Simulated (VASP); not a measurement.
Given:

```
MnSi
1.0
    4.48425     0.00000     0.00000
    0.00000     4.48425     0.00000
    0.00000     0.00000     4.48425
Mn Si
4 4
Direct
  0.36354   0.13646   0.86354
  0.13646   0.86354   0.36354
  0.86354   0.36354   0.13646
  0.63646   0.63646   0.63646
  0.65422   0.84578   0.15422
  0.84578   0.15422   0.65422
  0.15422   0.65422   0.84578
  0.34578   0.34578   0.34578
```

Computed with PBE GGA, VASP's PBE PAW potentials (set 64) (plane waves; VASP). Run with 300 eV cut-off, 5×5×5 Γ-centred mesh, Fermi-Dirac smearing of 0.050 eV, potentials Mn_pv Si.

At this cut-off the stress carries a Pulay error, which pulls relaxed volumes low. The run has a spin-polarised start. Other spin orders were not tried in this run.

**Question.** The ions, cell shape and volume are relaxed. Predict the relaxed structure.

**Answer.** 
```
MnSi
1.0
    4.51032     0.00000     0.00000
    0.00000     4.51032     0.00000
    0.00000     0.00000     4.51032
Mn Si
4 4
Direct
  0.36331   0.13669   0.86331
  0.13669   0.86331   0.36331
  0.86331   0.36331   0.13669
  0.63669   0.63669   0.63669
  0.65476   0.84524   0.15476
  0.84524   0.15476   0.65476
  0.15476   0.65476   0.84524
  0.34524   0.34524   0.34524
```
Space group P2_13 (198), at a tolerance of 0.03 Å. The cell ends with 3.83 μB, on the sites 1.02 1.02 1.02 1.02 -0.05 -0.05 -0.05 -0.05 μB.

**Question.** How do energy and volume change from the first to the last step?

**Answer.** The energy (σ→0) changes by -2.6 meV/atom and the volume by +1.8 %, in 5 ionic steps.

```csv
step,E(σ→0) (eV),max force (eV/Å),pressure (GPa),volume (Å³)
1,-61.3881,0.100,4.14,90.17
2,-61.3687,0.139,-5.43,94.03
3,-61.4087,0.050,-0.02,91.75
4,-61.4090,0.014,0.02,91.75
5,-61.4090,0.007,-0.01,91.75
```

The structure comes from a computed database's MnSi entry (P2_13); how it stands against other phases isn't given here. This run relaxes it. Symmetry was kept, so distortions that lower it aren't found. The run is one of a series of settings (EDIFFG = -0.01, IBRION = 2, ISIF = 3, NSW = 50 against the base run), some of them coarse on purpose.
